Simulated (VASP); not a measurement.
Data:

```yaml
crystal:
  lattice:
    - [6.15699, 0.00000, 0.00000]
    - [0.00000, 6.15699, 0.00000]
    - [0.00000, 0.00000, 6.15699]
  atoms:
    - { symbol: Cs, position: [0.00000, 0.00000, 0.00000] }
    - { symbol: Sn, position: [0.50000, 0.50000, 0.50000] }
    - { symbol: I, position: [0.50000, 0.00000, 0.50000] }
    - { symbol: I, position: [0.00000, 0.50000, 0.50000] }
    - { symbol: I, position: [0.50000, 0.50000, 0.00000] }
```

Method: PBEsol GGA, VASP's PBE PAW potentials (set 64) (plane waves; VASP). Settings: 480 eV cut-off, 6×6×6 Γ-centred mesh, Gaussian smearing of 0.050 eV, potentials Cs_sv Sn_d I.

Unless said otherwise, spin-orbit coupling is left out, though it shifts the bands of the heavy elements here.

Each row applies one change to this cell, which was relaxed at other settings and keeps the small stress of the first row; at a fixed cut-off the stress holds a Pulay part, so it need not integrate to ΔE exactly. Stress is in GPa, positive when the cell is compressed; gaps are those on the k-mesh, and 0.00 means metallic.

```csv
change,ΔE (meV/atom),σxx,σyy,σzz,"largest shear component, with its sign (GPa)",largest force (eV/Å),gap (eV)
none,0.0,-0.17,-0.17,-0.17,0.00,0.000,0.15
shear strain γ_xy = -0.5 %,0.0,-0.17,-0.17,-0.17,0.02,0.000,0.14
shear strain γ_xy = -1.0 %,0.1,-0.17,-0.17,-0.17,0.04,0.000,0.14
shear strain γ_xy = +1.5 %,0.1,-0.17,-0.17,-0.17,-0.07,0.000,0.13
shear strain γ_xy = -1.5 %,0.1,-0.17,-0.17,-0.17,0.07,0.000,0.13
shear strain γ_xy = +2.0 %,0.2,-0.17,-0.17,-0.17,-0.09,0.000,0.13
shear strain γ_xy = -2.0 %,0.2,-0.17,-0.17,-0.17,0.09,0.000,0.13
shear strain γ_xy = +2.5 %,0.4,-0.17,-0.17,-0.17,-0.11,0.000,0.12
shear strain γ_xy = -2.5 %,0.4,-0.16,-0.16,-0.17,0.11,0.000,0.12
shear strain γ_xy = +3.0 %,0.6,-0.16,-0.16,-0.17,-0.13,0.000,0.12
shear strain γ_xy = -3.0 %,0.6,-0.16,-0.16,-0.17,0.13,0.000,0.12
```

Failed runs are left out, and for metals the shear rows, which the mesh's noise covers.

The compound is CsSnI3 in the cubic perovskite structure, the ideal cubic form; the compound distorts at low or room temperature.
